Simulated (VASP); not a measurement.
All values below come from LDA (Ceperley-Alder, Perdew-Zunger), VASP's LDA PAW potentials (set 64) (plane waves; VASP).

A VASP calculation is set up with these files.

File POSCAR:
```
CsSbF6
1
    3.9135150000     2.2594690000     2.6796430000
   -3.9135150000     2.2594690000     2.6796430000
    0.0000000000    -4.5189380000     2.6796430000
Cs Sb F
1 1 6
Direct
  0.5000000000   0.5000000000   0.5000000000
  0.0000000000   0.0000000000   0.0000000000
  0.6955700000   0.0781900000   0.8108400000
  0.3044300000   0.9218100000   0.1891600000
  0.8108400000   0.6955700000   0.0781900000
  0.1891600000   0.3044300000   0.9218100000
  0.0781900000   0.8108400000   0.6955700000
  0.9218100000   0.1891600000   0.3044300000
```

### INCAR
```
SYSTEM = CsSbF6
PREC = Accurate
ENCUT = 400
EDIFF = 1E-6
NELM = 100
ALGO = Normal
LREAL = .FALSE.
LASPH = .TRUE.
ISMEAR = 0
SIGMA = 0.01
LMAXMIX = 4
LWAVE = .FALSE.
LCHARG = .FALSE.
ISIF = 2
```

**KPOINTS**
```
Automatic mesh
0
Gamma
7 7 7
0 0 0
```

POTCAR, in this order: Cs_sv Sb F (LDA.64 set). Program: vasp_std.

The resulting files:

File OSZICAR:
```
       N       E                     dE             d eps       ncg     rms          rms(c)
DAV:   1     0.424816474719E+03    0.42482E+03   -0.25548E+04  3968   0.125E+03
DAV:   2    -0.162569687053E+02   -0.44107E+03   -0.43388E+03  4955   0.325E+02
DAV:   3    -0.444184503461E+02   -0.28161E+02   -0.28093E+02  4618   0.972E+01
DAV:   4    -0.447430200260E+02   -0.32457E+00   -0.32419E+00  4926   0.113E+01
DAV:   5    -0.447490276622E+02   -0.60076E-02   -0.60062E-02  4720   0.147E+00    0.151E+01
DAV:   6    -0.406860075862E+02    0.40630E+01   -0.16454E+01  4611   0.249E+01    0.801E+00
DAV:   7    -0.405474877869E+02    0.13852E+00   -0.91031E-01  4831   0.537E+00    0.284E+00
DAV:   8    -0.404743393637E+02    0.73148E-01   -0.72870E-02  5039   0.212E+00    0.100E+00
DAV:   9    -0.404651298958E+02    0.92095E-02   -0.17786E-02  5160   0.916E-01    0.212E-01
DAV:  10    -0.404649240479E+02    0.20585E-03   -0.27837E-03  4902   0.352E-01    0.152E-01
DAV:  11    -0.404649288489E+02   -0.48009E-05   -0.28256E-04  4864   0.112E-01    0.629E-02
DAV:  12    -0.404649313576E+02   -0.25087E-05   -0.18628E-05  5012   0.319E-02    0.128E-02
DAV:  13    -0.404649325055E+02   -0.11479E-05   -0.36512E-06  4424   0.110E-02    0.681E-03
DAV:  14    -0.404649323921E+02    0.11342E-06   -0.30908E-07  2893   0.452E-03
   1 F= -.40464932E+02 E0= -.40464932E+02  d E =-.160537E-15
```

File OUTCAR:
```
------------------------ aborting loop because EDIFF is reached ----------------------------------------
  FORCE on cell =-STRESS in cart. coord.  units (eV):
  Direction    XX          YY          ZZ          XY          YZ          ZX
  --------------------------------------------------------------------------------------
  Total       -7.9872176     -7.9872180     -7.6287517     -0.0000000      0.0000000      0.0000000
  in kB      -90.0128517    -90.0128565    -85.9730798     -0.0000001      0.0000000      0.0000000
  external PRESSURE =     -88.6662627 kB  Pullay stress =       0.0000000 kB
  volume of cell :      142.17
      direct lattice vectors                 reciprocal lattice vectors
     3.913515000  2.259469000  2.679643000     0.127762382  0.073763644  0.124394680
    -3.913515000  2.259469000  2.679643000    -0.127762382  0.073763644  0.124394680
     0.000000000 -4.518938000  2.679643000     0.000000000 -0.147527288  0.124394680
 POSITION                                       TOTAL-FORCE (eV/Angst)
 -----------------------------------------------------------------------------------
      0.00000      0.00000      4.01946        -0.000000     -0.000000     -0.000000
      0.00000      0.00000      0.00000        -0.000000     -0.000000     -0.000000
      2.41613     -1.91585      4.24616        -0.063375      0.039839     -0.065603
     -2.41613      1.91585      3.79277         0.063375     -0.039839      0.065603
      0.45111      3.05035      4.24616        -0.002814     -0.074805     -0.065603
     -0.45111     -3.05035      3.79277         0.002814      0.074805      0.065603
     -2.86724     -1.13450      4.24616         0.066190      0.034965     -0.065603
      2.86724      1.13450      3.79277        -0.066190     -0.034965      0.065603
 -----------------------------------------------------------------------------------
    total drift:                                0.000000     -0.000000      0.000000
  FREE ENERGIE OF THE ION-ELECTRON SYSTEM (eV)
  ---------------------------------------------------
  free  energy   TOTEN  =       -40.4649323921 eV

  energy  without entropy=      -40.4649323921  energy(sigma->0) =      -40.46493239
```
(Selected blocks of OUTCAR.)

At this cut-off the stress carries a Pulay error, which pulls relaxed volumes low.

The structure comes from a computed database's CsSbF6 entry (R-3); how it stands against other phases isn't given here. The cell was not relaxed at this level. The run is one of a series of settings (KPOINTS 7×7×7 Γ-centred mesh against the base run), some of them coarse on purpose.
